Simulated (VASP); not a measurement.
# Sc3Bi (Pm-3m) in VASP: a series of runs, part 2 of 2

VASP 6.6.1.

**3. Single point, r2SCAN**

This run uses another cell than the first one, of 23.76 Å³/atom, 1.006 times its volume.

File POSCAR:

```
Sc3Bi
1.0
    4.5635655104      0.0000000000      0.0000000000
    0.0000000000      4.5635655104      0.0000000000
    0.0000000000      0.0000000000      4.5635655104
Sc Bi
3 1
Direct
    0.0000000000      0.5000000000      0.5000000000
    0.5000000000      0.0000000000      0.5000000000
    0.5000000000      0.5000000000      0.0000000000
    0.0000000000      0.0000000000      0.0000000000
```

File INCAR.step1:

```
ALGO = Normal
EDIFF = 1E-4
ENCUT = 520
GGA = PE
ISMEAR = 0
LASPH = T
LCHARG = F
LREAL = F
LWAVE = T
NBANDS = 32
NELM = 80
PREC = Accurate
SIGMA = 0.1
```

File INCAR.step2:

```
ALGO = Normal
EDIFF = 1E-6
ENCUT = 520
ISIF = 2
ISMEAR = 0
ISTART = 1
LASPH = T
LCHARG = T
LELF = T
LMIXTAU = T
LREAL = F
LVHAR = T
LWAVE = F
METAGGA = R2SCAN
NBANDS = 32
NELM = 80
PREC = Accurate
SIGMA = 0.1
```

File KPOINTS:

```
k-points
0
Gamma
  10 10 10
```

Potentials or basis: VASP PAW PBE potentials, release 64 (Sc_sv, Bi_d).

Run with:

```console
$ cat potpaw_PBE.64/Sc_sv/POTCAR potpaw_PBE.64/Bi_d/POTCAR > POTCAR
$ cp INCAR.step1 INCAR
$ mpirun -np 1 vasp_std > vasp.out
$ cp INCAR.step2 INCAR
$ mpirun -np 1 vasp_std > vasp.out
```

OUTCAR:

```text
EDIFF = 1E-6
   ENCUT = 520
   ISIF = 2
   ISMEAR = 0
   ISTART = 1
   LASPH = T
   LREAL = F
   METAGGA = R2SCAN
   NELM = 80
   PREC = Accurate

 ion  position               nearest neighbor table
   1  0.000  0.500  0.500-   2 3.23   3 3.23   4 3.23   3 3.23   4 3.23   2 3.23   4 3.23   4 3.23
                             2 3.23   3 3.23   3 3.23   2 3.23
   2  0.500  0.000  0.500-   1 3.23   3 3.23   4 3.23   3 3.23   4 3.23   1 3.23   3 3.23   3 3.23
                             1 3.23   4 3.23   4 3.23   1 3.23
   3  0.500  0.500  0.000-   1 3.23   2 3.23   4 3.23   1 3.23   2 3.23   2 3.23   4 3.23   2 3.23
                             1 3.23   4 3.23   1 3.23   4 3.23
   4  0.000  0.000  0.000-   1 3.23   2 3.23   3 3.23   1 3.23   2 3.23   1 3.23   3 3.23   1 3.23
                             2 3.23   3 3.23   2 3.23   3 3.23

  LATTYP: Found a simple cubic cell.
 ALAT       =     4.5635655104

  Lattice vectors:

 A1 = (   4.5635655104,   0.0000000000,   0.0000000000)
 A2 = (   0.0000000000,   4.5635655104,   0.0000000000)
 A3 = (   0.0000000000,   0.0000000000,   4.5635655104)

Analysis of symmetry for initial positions (statically):
=====================================================================
 Subroutine PRICEL returns:
 Original cell was already a primitive cell.

 Routine SETGRP: Setting up the symmetry group for a
 simple cubic supercell.

 Subroutine GETGRP returns: Found 48 space group operations
 (whereof 48 operations were pure point group operations)
 out of a pool of 48 trial point group operations.

The static configuration has the point symmetry O_h .

Analysis of symmetry for dynamics (positions and initial velocities):
=====================================================================
 Subroutine PRICEL returns:
 Original cell was already a primitive cell.

 Routine SETGRP: Setting up the symmetry group for a
 simple cubic supercell.

 Subroutine GETGRP returns: Found 48 space group operations
 (whereof 48 operations were pure point group operations)
 out of a pool of 48 trial point group operations.

The dynamic configuration has the point symmetry O_h .

 Subroutine INISYM returns: Found 48 space group operations
 (whereof 48 operations are pure point group operations),
 and found     1 'primitive' translations

----------------------------------------------------------------------------------------

                                     Primitive cell

  volume of cell :      95.0414

  direct lattice vectors                    reciprocal lattice vectors
     4.563565510  0.000000000  0.000000000     0.219126908  0.000000000  0.000000000
     0.000000000  4.563565510  0.000000000     0.000000000  0.219126908  0.000000000
     0.000000000  0.000000000  4.563565510     0.000000000  0.000000000  0.219126908

  length of vectors
     4.563565510  4.563565510  4.563565510     0.219126908  0.219126908  0.219126908

  position of ions in fractional coordinates (direct lattice)
     0.000000000  0.500000000  0.500000000
     0.500000000  0.000000000  0.500000000
     0.500000000  0.500000000  0.000000000
     0.000000000  0.000000000  0.000000000

  ion indices of the primitive-cell ions
   primitive index   ion index
                 1           1
                 2           2
                 3           3
                 4           4

----------------------------------------------------------------------------------------

 KPOINTS: k-points

Automatic generation of k-mesh.
 Grid dimensions read from file:
 generate k-points for:   10   10   10

 Generating k-lattice:

  Cartesian coordinates                     Fractional coordinates (reciprocal lattice)
     0.021912691  0.000000000  0.000000000     0.100000000  0.000000000  0.000000000
     0.000000000  0.021912691  0.000000000     0.000000000  0.100000000  0.000000000
     0.000000000  0.000000000  0.021912691     0.000000000  0.000000000  0.100000000

  Length of vectors
     0.021912691  0.021912691  0.021912691

  Shift w.r.t. Gamma in fractional coordinates (k-lattice)
     0.000000000  0.000000000  0.000000000

 Subroutine IBZKPT returns following result:
 ===========================================

 Found     56 irreducible k-points:

 Following reciprocal coordinates:
            Coordinates               Weight
  0.000000  0.000000  0.000000      1.000000
  0.100000  0.000000  0.000000      6.000000
  0.200000  0.000000  0.000000      6.000000
  0.300000  0.000000  0.000000      6.000000
  0.400000  0.000000  0.000000      6.000000
  0.500000  0.000000  0.000000      3.000000
[... 16 lines left out ...]
  0.200000  0.100000  0.100000     24.000000
  0.300000  0.100000  0.100000     24.000000
 [... further k-points ...]
   k-points           NKPTS =     56   k-points in BZ     NKDIM =     56   number of bands    NBANDS=     32
   number of dos      NEDOS =    301   number of ions     NIONS =      4
   total plane-waves  NPLWV =  46656
   dimension x,y,z NGX =    36 NGY =   36 NGZ =   36
   dimension x,y,z NGXF=    72 NGYF=   72 NGZF=   72
   ions per type =               3   1
   NGX,Y,Z   is equivalent  to a cutoff of  13.11, 13.11, 13.11 a.u.
   NGXF,Y,Z  is equivalent  to a cutoff of  26.23, 26.23, 26.23 a.u.
 SYSTEM =  unknown system
   PREC   = accura    normal or accurate (medium, high low for compatibility)
   ISTART =      1    job   : 0-new  1-cont  2-samecut
   ICHARG =      0    charge: 1-file 2-atom 10-const
   ISPIN  =      1    spin polarized calculation?
   LNONCOLLINEAR =      F non collinear calculations
   LSORBIT =      F    spin-orbit coupling
   LASPH  =      T    aspherical Exc in radial PAW
   ENCUT  =  520.0 eV  38.22 Ry    6.18 a.u.   8.49  8.49  8.49*2*pi/ulx,y,z
   NELM   =     80;   NELMIN=  2; NELMDL=  0     # of ELM steps
   EDIFF  = 0.1E-05   stopping-criterion for ELM
   LREAL  =      F    real-space projection
   EDIFFG = 0.1E-04   stopping-criterion for IOM
   NSW    =      0    number of steps for IOM
   IBRION =     -1    ionic relax: 0-MD 1-quasi-New 2-CG
   NFREE  =      0    steps in history (QN), initial steepest desc. (CG)
   ISIF   =      2    stress and relaxation
   ISYM   =      2    0-nonsym 1-usesym 2-fastsym
   POTIM  = 0.5000    time-step for ionic-motion
   TEBEG  =    0.0;   TEEND  =   0.0 temperature during run
   PSTRESS=    0.0 pullay stress
   NELECT =      48.0000    total number of electrons
   NUPDOWN=      -1.0000    fix difference up-down
   EMIN   =  10.00;   EMAX   =-10.00  energy-range for DOS
   EFERMI =   0.00;   METHOD = LEGACY
   ISMEAR =     0;   SIGMA  =   0.10  broadening in eV -4-tet -1-fermi 0-gaus
   EFERMI_NEDOS =   21; number of points for ismear=-14 and -15
   IALGO  =     38    algorithm
   IMIX   =      4    mixing-type and parameters
     AMIX     =   0.40;   BMIX     =  1.00
     AMIX_MAG =   1.60;   BMIX_MAG =  1.00
  volume/ion in A,a.u.               =      23.76       160.34
  Fermi-wavevector in a.u.,A,eV,Ry     =   1.303720  2.463673 23.125625  1.699686
  Thomas-Fermi vector in A             =   2.434703
   LORBIT       =      0    0 simple, 1 ext, 2 COOP (PROOUT), +10 PAW based schemes
   METAGGA = R2SCAN    functional components
   LHFCALC =     F    Hartree Fock is set to
   AEXX    =    0.0000 exact exchange contribution
   IVDW    =     0    specifies the selected vdW correction
   LEPSILON=     F    determine dielectric tensor
   LRPA    =     F    only Hartree local field effects (RPA)
 non-spin polarized calculation
 Gauss-broadening in eV      SIGMA  =   0.10
  energy-cutoff  :      520.00
  volume of cell :       95.04
 maximum number of plane-waves:      2582
 NGX is ok and might be reduce to    36
   NGX = 17   NGY = 17   NGZ = 17

 number of electron      48.0000027 magnetization

 Free energy of the ion-electron system (eV)
  ---------------------------------------------------
  ext. energy  EPLUGINS =         0.00000000
  ---------------------------------------------------
  free energy    TOTEN  =       -93.92325677 eV

  energy without entropy =      -93.86897158  energy(sigma->0) =      -93.89611418

 E-fermi :   6.2040     XC(G=0): -11.1968

 val. band max:        6.2036221522   @ k =   0.5000   0.1000   0.1000
 cond. band min:       6.2052548561   @ k =   0.5000   0.1000   0.0000
 fundamental gap:      0.0016327040
 Fermi energy:         6.2040078790

 k-point     1 :       0.0000    0.0000    0.0000
  band No.  band energies     occupation
      1     -45.5580      2.00000
      2     -45.4854      2.00000
      3     -45.4854      2.00000
      4     -23.3822      2.00000
      5     -23.3822      2.00000
      6     -23.3822      2.00000
[... 829 lines left out ...]
     31       8.7048      0.00000
     32       8.9941      0.00000

 [... further k-points ...]
[... 5 lines left out ...]
  --------------------------------------------------------------------------------------
  -------------------------------------------------------------------------------------
  Total        0.1290553      0.1290553      0.1290553     -0.0000000     -0.0000000     -0.0000000
  in kB        2.1755717      2.1755717      2.1755717     -0.0000000     -0.0000000     -0.0000000
  external PRESSURE =       2.1755717 kB  Pullay stress =       0.0000000 kB

 VOLUME and BASIS-vectors are now :
 -----------------------------------------------------------------------------
  energy-cutoff  :      520.00
  volume of cell :       95.04
      direct lattice vectors                 reciprocal lattice vectors
     4.563565510  0.000000000  0.000000000     0.219126908  0.000000000  0.000000000
     0.000000000  4.563565510  0.000000000     0.000000000  0.219126908  0.000000000
     0.000000000  0.000000000  4.563565510     0.000000000  0.000000000  0.219126908

 POSITION                                       TOTAL-FORCE (eV/Angst)
 -----------------------------------------------------------------------------------
      0.00000      2.28178      2.28178         0.000000      0.000000      0.000000
      2.28178      0.00000      2.28178         0.000000      0.000000      0.000000
      2.28178      2.28178      0.00000         0.000000      0.000000      0.000000
      0.00000      0.00000      0.00000         0.000000      0.000000      0.000000
 -----------------------------------------------------------------------------------
    total drift:                                0.000000      0.000000      0.000000

  FREE ENERGIE OF THE ION-ELECTRON SYSTEM (eV)
  ---------------------------------------------------
  free  energy   TOTEN  =       -93.9232567735 eV

  energy  without entropy=      -93.8689715806  energy(sigma->0) =      -93.89611418
```

It used 910 s of CPU time on 1 thread of AMD EPYC 7R13 Processor (Zen 3), on a shared host.

Results:

* Free energy: -93.9233 eV
* Pressure: 0.2 GPa
* Band gap on the k mesh: zero (band 24 reaches 6.44 eV, above the bottom of band 25 at 5.76 eV)

Caveat: the PAW data sets were made with another functional, which shifts forces and pressure a little; spin-orbit coupling is left out, which moves the levels of the heavy elements.
